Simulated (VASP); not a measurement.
These are PBEsol GGA, VASP's PBE PAW potentials (set 64) (plane waves; VASP) values and carry that method's errors.

A VASP calculation is set up with these files.

POSCAR:
```
Pr
1
    3.6556202569    -0.0000000026    -0.0000000000
   -1.8278096331     3.1658604075     0.0000000000
    0.0000000000     0.0000000000    11.7851020221
Pr
4
Direct
  1.0000000000   1.0000000000   0.0000000000
  1.0000000000   1.0000000000   0.5000000000
  0.3333330000   0.6666670000   0.2500000000
  0.6666670000   0.3333330000   0.7500000000
```

### KPOINTS
```
k-points along high-symmetry lines
10
Line-mode
Reciprocal
  0.000000   0.000000   0.000000 ! GAMMA
  0.500000   0.000000   0.000000 ! M

  0.500000   0.000000   0.000000 ! M
  0.333333   0.333333   0.000000 ! K

  0.333333   0.333333   0.000000 ! K
  0.000000   0.000000   0.000000 ! GAMMA

  0.000000   0.000000   0.000000 ! GAMMA
  0.000000   0.000000   0.500000 ! A

  0.000000   0.000000   0.500000 ! A
  0.500000   0.000000   0.500000 ! L

  0.500000   0.000000   0.500000 ! L
  0.333333   0.333333   0.500000 ! H

  0.333333   0.333333   0.500000 ! H
  0.000000   0.000000   0.500000 ! A

  0.500000   0.000000   0.500000 ! L
  0.500000   0.000000   0.000000 ! M

  0.333333   0.333333   0.500000 ! H
  0.333333   0.333333   0.000000 ! K
```

**INCAR**
```
SYSTEM = Pr
PREC = Accurate; ENCUT = 400; LREAL = .FALSE.
LASPH = .TRUE.; ICHARG = 11
EDIFF = 1E-7; NELM = 100; ALGO = Normal
LMAXMIX = 6
ISMEAR = 0; SIGMA = 0.05
GGA = PS
LWAVE = .FALSE.; LCHARG = .FALSE.; LORBIT = 11
```

POTCAR, in this order: Pr_3 (PBE.64 set). Program: vasp_std. Read from the step before: CHGCAR.

Output

**OUTCAR**
```
 ion  position               nearest neighbor table
   1  0.000  0.000  0.000-   3 3.62   4 3.62   4 3.62   3 3.62   4 3.62   3 3.62
   2  0.000  0.000  0.500-   3 3.62   4 3.62   4 3.62   3 3.62   4 3.62   3 3.62
   3  0.333  0.667  0.250-   1 3.62   2 3.62   1 3.62   2 3.62   1 3.62   2 3.62
   4  0.667  0.333  0.750-   1 3.62   2 3.62   1 3.62   2 3.62   1 3.62   2 3.62
  LATTYP: Found a hexagonal cell.
 ALAT       =     3.6556202569
 C/A-ratio  =     3.2238310311
 Subroutine PRICEL returns:
 Original cell was already a primitive cell.
 Subroutine GETGRP returns: Found 24 space group operations
The static configuration has the point symmetry D_3d.
 The point group associated with its full space group is D_6h.
The dynamic configuration has the point symmetry D_3d.
 Subroutine INISYM returns: Found 24 space group operations
   k-points           NKPTS =     90   k-points in BZ     NKDIM =     90   number of bands    NBANDS=     26
   number of dos      NEDOS =    301   number of ions     NIONS =      4
   total plane-waves  NPLWV =  46080
   dimension x,y,z NGX =    24 NGY =   24 NGZ =   80
   dimension x,y,z NGXF=    48 NGYF=   48 NGZF=  160
   ions per type =               4
   PREC   = accura    normal or accurate (medium, high low for compatibility)
   ISTART =      0    job   : 0-new  1-cont  2-samecut
   ICHARG =     11    charge: 1-file 2-atom 10-const
   ISPIN  =      1    spin polarized calculation?
   LNONCOLLINEAR =      F non collinear calculations
   LSORBIT =      F    spin-orbit coupling
   INIWAV =      1    electr: 0-lowe 1-rand  2-diag
   ENCUT  =  400.0 eV  29.40 Ry    5.42 a.u.   5.96  5.96 19.22*2*pi/ulx,y,z
   NELM   =    100;   NELMIN=  2; NELMDL= -5     # of ELM steps
   EDIFF  = 0.1E-06   stopping-criterion for ELM
   LREAL  =      F    real-space projection
   NLSPLINE    = F    spline interpolate recip. space projectors
   LMAXMIX     =    6 max onsite mixed and CHGCAR
   VOSKOWN=      0    Vosko Wilk Nusair interpolation
   EDIFFG = 0.1E-05   stopping-criterion for IOM
   NSW    =      0    number of steps for IOM
   NBLOCK =      1;   KBLOCK =      1    inner block; outer block
   IBRION =     -1    ionic relax: 0-MD 1-quasi-New 2-CG
   NFREE  =      0    steps in history (QN), initial steepest desc. (CG)
...
```

### OSZICAR
```
       N       E                     dE             d eps       ncg     rms          rms(c)
DAV:   1     0.336789155868E+03    0.33679E+03   -0.18660E+04  4680   0.128E+03
DAV:   2     0.397587378335E+01   -0.33281E+03   -0.32886E+03  5400   0.344E+02
DAV:   3    -0.202394596699E+02   -0.24215E+02   -0.23631E+02  7782   0.656E+01
DAV:   4    -0.214982013481E+02   -0.12587E+01   -0.12396E+01  6656   0.141E+01
DAV:   5    -0.215444899920E+02   -0.46289E-01   -0.46016E-01  7116   0.232E+00
DAV:   6    -0.215454575102E+02   -0.96752E-03   -0.96314E-03  6774   0.301E-01
DAV:   7    -0.215455092068E+02   -0.51697E-04   -0.51569E-04  7092   0.426E-02
DAV:   8    -0.215455108550E+02   -0.16483E-05   -0.16462E-05  5392   0.619E-03
DAV:   9    -0.215455109459E+02   -0.90851E-07   -0.90988E-07  4948   0.106E-03
   1 F= -.21545511E+02 E0= -.21541836E+02  d E =-.734942E-02
```

OUTCAR:
```
 val. band max:        3.7098220862   @ k =   0.1111   0.1111   0.5000

 cond. band min:       3.7283018996   @ k =   0.3704   0.2593   0.0000



 k-point     1 :       0.0000    0.0000    0.0000
  band No.  band energies     occupation
      1     -32.5830      2.00000
      2     -32.5023      2.00000
      3     -32.4859      2.00000
      4     -32.4029      2.00000
      5     -15.1982      2.00000
      6     -14.5755      2.00000
      7     -14.5658      2.00000
      8     -14.0655      2.00000
      9     -14.0655      2.00000
     10     -13.9860      2.00000
     11     -13.9860      2.00000
     12     -13.9677      2.00000
     13     -13.9677      2.00000
     14     -13.8859      2.00000
     15     -13.8859      2.00000
     16     -13.8621      2.00000
     17      -0.0617      2.00000
     18       1.3726      2.00000
     19       1.3835      2.00000
     20       1.6934      2.00000
     21       4.4637      0.00000
     22       4.5114      0.00000
     23       4.9352      0.00000
     24       4.9559      0.00000
     25       5.0212      0.00000
     26       5.2036      0.00000

 k-point     2 :       0.0556    0.0000    0.0000
  band No.  band energies     occupation
      1     -32.5786      2.00000
      2     -32.4991      2.00000
      3     -32.4827      2.00000
      4     -32.4009      2.00000
      5     -15.1859      2.00000
      6     -14.5790      2.00000
      7     -14.5697      2.00000
      8     -14.0967      2.00000
      9     -14.0754      2.00000
     10     -14.0083      2.00000
     11     -13.9931      2.00000
     12     -13.9907      2.00000
     13     -13.9747      2.00000
     14     -13.9184      2.00000
     15     -13.8898      2.00000
     16     -13.8672      2.00000
     17       0.0237      2.00000
     18       1.4521      2.00000
     19       1.4623      2.00000
     20       1.7773      2.00000
     21       4.3323      0.00000
     22       4.4469      0.00000
     23       4.8481      0.00000
...
```

The 4f electrons are frozen in the core of the lanthanide potential, so 4f levels and their magnetism are missing. The crystal is a metal: the number of filled bands changes along the path, and the printed band edges are only the levels next to the Fermi level, not the edges of a gap. The density is held fixed in this step, so its total energy and stress have no physical meaning.

The structure was generated: Pr was put into the dhcp type (P6_3/mmc), which is its known phase at ambient conditions. It was relaxed first.
